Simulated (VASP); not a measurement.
These are LDA (Ceperley-Alder, Perdew-Zunger), VASP's LDA PAW potentials (set 64) (plane waves; VASP) values and carry that method's errors.

VASP input:

**INCAR**
```
# general
SYSTEM =MoS2
PREC   =Accurate
ENCUT  =300
LREAL  =.False.
LASPH  =.True.

# electronic loop
EDIFF  =1E-6
NELM   =100
ALGO   =Normal
LMAXMIX=4

# smearing
ISMEAR =-1
SIGMA  =0.02

# ions
ISIF   =2

# output
LWAVE  =.False.
LCHARG =.False.
```

### KPOINTS
```
K-points
0
gamma
5 5 1
0 0 0
```

POSCAR:
```
MoS2
1.0
  1.5800000000  -2.7366400000   0.0000000000
  1.5800000000   2.7366400000   0.0000000000
  0.0000000000   0.0000000000  12.3000000000
Mo S
2 4
Cart
  1.6332223000   0.9660421299   3.1046307000
  1.5330518800  -0.8740663962   9.1725651000
  1.6141769800   0.8343112269  10.8072720000
  1.6026034800  -0.9607357850   4.7195100000
  1.6250805600  -0.9143552102   1.4946345000
  1.4718648000   0.9488040346   7.6013754000
```

POTCAR, in this order: Mo_sv S (LDA.64 set). Program: vasp_std.

Output

OSZICAR:
```
       N       E                     dE             d eps       ncg     rms          rms(c)
DAV:   1     0.324309502164E+03    0.32431E+03   -0.22702E+04   974   0.105E+03
DAV:   2    -0.326069589095E+02   -0.35692E+03   -0.34907E+03  1005   0.333E+02
DAV:   3    -0.511678951792E+02   -0.18561E+02   -0.18434E+02  1002   0.668E+01
DAV:   4    -0.515921009489E+02   -0.42421E+00   -0.42256E+00   985   0.991E+00
DAV:   5    -0.516032003835E+02   -0.11099E-01   -0.11092E-01   994   0.145E+00    0.330E+01
DAV:   6    -0.494952944603E+02    0.21079E+01   -0.23973E+01   916   0.269E+01    0.124E+01
DAV:   7    -0.489583764300E+02    0.53692E+00   -0.12170E+01   909   0.182E+01    0.833E+00
DAV:   8    -0.485541570123E+02    0.40422E+00   -0.18073E+00   968   0.755E+00    0.275E+00
DAV:   9    -0.485651529357E+02   -0.10996E-01   -0.18822E-01  1104   0.197E+00    0.119E+00
DAV:  10    -0.485539031809E+02    0.11250E-01   -0.65950E-02   951   0.144E+00    0.264E-01
DAV:  11    -0.485539774162E+02   -0.74235E-04   -0.35732E-03  1204   0.324E-01    0.194E-01
DAV:  12    -0.485538844755E+02    0.92941E-04   -0.43336E-04   985   0.107E-01    0.908E-02
DAV:  13    -0.485538521758E+02    0.32300E-04   -0.12259E-04  1024   0.607E-02    0.320E-02
DAV:  14    -0.485538487868E+02    0.33890E-05   -0.28987E-05  1096   0.262E-02    0.233E-02
DAV:  15    -0.485538489671E+02   -0.18026E-06   -0.91345E-07   641   0.564E-03
   1 F= -.48553849E+02 E0= -.48553849E+02  d E =-.398586E-09
```

File OUTCAR:
```
------------------------ aborting loop because EDIFF is reached ----------------------------------------
  FORCE on cell =-STRESS in cart. coord.  units (eV):
  Direction    XX          YY          ZZ          XY          YZ          ZX
  --------------------------------------------------------------------------------------
  Total       -4.5708252     -4.8566240     -7.1011926      0.0112657      1.9512923     -1.2477710
  in kB      -68.8486342    -73.1535158   -106.9626139      0.1696907     29.3915879    -18.7947092
  external PRESSURE =     -82.9882546 kB  Pullay stress =       0.0000000 kB
  volume of cell :      106.37
      direct lattice vectors                 reciprocal lattice vectors
     1.580000000 -2.736640000  0.000000000     0.316455696 -0.182705800  0.000000000
     1.580000000  2.736640000  0.000000000     0.316455696  0.182705800  0.000000000
     0.000000000  0.000000000 12.300000000     0.000000000  0.000000000  0.081300813
 POSITION                                       TOTAL-FORCE (eV/Angst)
 -----------------------------------------------------------------------------------
      1.63322      0.96604      3.10463        -0.365265     -1.349019     -0.032089
      1.53305     -0.87407      9.17257         0.010807     -0.952753      0.723851
      1.61418      0.83431     10.80727        -0.514560      0.940054     -1.304173
      1.60260     -0.96074      4.71951         0.268648      0.838696     -1.196210
      1.62508     -0.91436      1.49463         0.066334      0.513769      1.173664
      1.47186      0.94880      7.60138         0.534035      0.009253      0.634958
 -----------------------------------------------------------------------------------
    total drift:                                0.000064      0.001291     -0.001657
  FREE ENERGIE OF THE ION-ELECTRON SYSTEM (eV)
  ---------------------------------------------------
  free  energy   TOTEN  =       -48.5538489671 eV

  energy  without entropy=      -48.5538489667  energy(sigma->0) =      -48.55384897
```
(Selected blocks of OUTCAR.)

At this cut-off the stress carries a Pulay error, which pulls relaxed volumes low.

The structure is 2H MoS2 with its atoms displaced from their ideal sites on purpose, so the large forces are not those of the equilibrium crystal. The cell was not relaxed at this level. The k-mesh is coarse (spacing up to 0.51 per Å, 2π included), so the numbers may not be converged in it. The run is one of a series of settings (GGA removed, POTCAR Mo_sv S (LDA.64 set) against the base run), some of them coarse on purpose.
